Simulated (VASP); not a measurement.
VASP runs on SrZn2Sb2 (space group P-3m1) share one base input (PBE GGA, plane waves, VASP's PBE PAW potentials (set 64)) and change the settings named in each case.

**KPOINTS**
```
Automatic mesh
0
Gamma
7 7 4
0 0 0
```

**POSCAR**
```
Sr(ZnSb)2
1
    4.5128600000     0.0000000000     0.0000000000
   -2.2564300000     3.9082510000     0.0000000000
    0.0000000000     0.0000000000     7.7399000000
Sr Zn Sb
1 2 2
Direct
  0.0000000000   0.0000000000   0.0000000000
  0.6666670000   0.3333330000   0.3661500000
  0.3333330000   0.6666670000   0.6338500000
  0.3333330000   0.6666670000   0.2720300000
  0.6666670000   0.3333330000   0.7279700000
```

INCAR:
```
ALGO = Normal
EDIFF = 1E-6
ENCUT = 400
GGA = PE
ISIF = 2
ISMEAR = 1
LASPH = .TRUE.
LCHARG = .FALSE.
LMAXMIX = 4
LREAL = .FALSE.
LWAVE = .FALSE.
NELM = 100
PREC = Accurate
SIGMA = 0.1
SYSTEM = Sr(ZnSb)2
```

POTCAR, in this order: Sr_sv Zn Sb (PBE.64 set). Program: vasp_std.

```tsv
change	E(σ→0) (eV/atom)	largest force (eV/Å)	−TS (eV)
base run	-2.9055	0.107	0.0004
ISMEAR = 0, NELECT = 43.5, SIGMA = 0.05	-3.2861	0.084	-0.0016
ISMEAR = 0, NELECT = 43.9, SIGMA = 0.05	?	?	?
ISMEAR = 0, NELECT = 43.98, SIGMA = 0.05	-2.9218	0.104	-0.0008
ISMEAR = 0, NELECT = 44.02, SIGMA = 0.05	-2.8886	0.116	-0.0003
ISMEAR = 0, NELECT = 44.1, SIGMA = 0.05	-2.8163	0.114	-0.0002
ISMEAR = 0, NELECT = 44.5, SIGMA = 0.05	?	?	?
```

**Question.** Fill in the missing entries.

**Answer.** 
- ISMEAR = 0, NELECT = 44.5, SIGMA = 0.05, E(σ→0) (eV/atom): -2.4235
- ISMEAR = 0, NELECT = 44.5, SIGMA = 0.05, largest force (eV/Å): 0.076
- ISMEAR = 0, NELECT = 44.5, SIGMA = 0.05, −TS (eV): -0.0018
- ISMEAR = 0, NELECT = 43.9, SIGMA = 0.05, E(σ→0) (eV/atom): -2.9859
- ISMEAR = 0, NELECT = 43.9, SIGMA = 0.05, largest force (eV/Å): 0.102
- ISMEAR = 0, NELECT = 43.9, SIGMA = 0.05, −TS (eV): -0.0020

Charged cells carry a uniform compensating background. Their total energies depend on the arbitrary zero of the average potential, so the fall in energy as electrons are removed is no ionisation energy and doesn't show that the charged crystal is more stable. The partly filled bands were sampled on the 7×7×4 mesh only, so −TS and the small changes in force may not be converged. Unless said otherwise, spin-orbit coupling is left out, though it shifts the bands of the heavy elements here.

Left out are runs that ran out of time, are held back, or changed the cell or the kind of run, fixed moments of cells without a moment, rows past the twelfth, gaps on odd meshes, pressures of charged cells and columns that move by less than the noise.

The structure comes from a computed database's SrZn2Sb2 entry (P-3m1); how it stands against other phases isn't given here. The cell was not relaxed at this level, forces remain on its atoms.
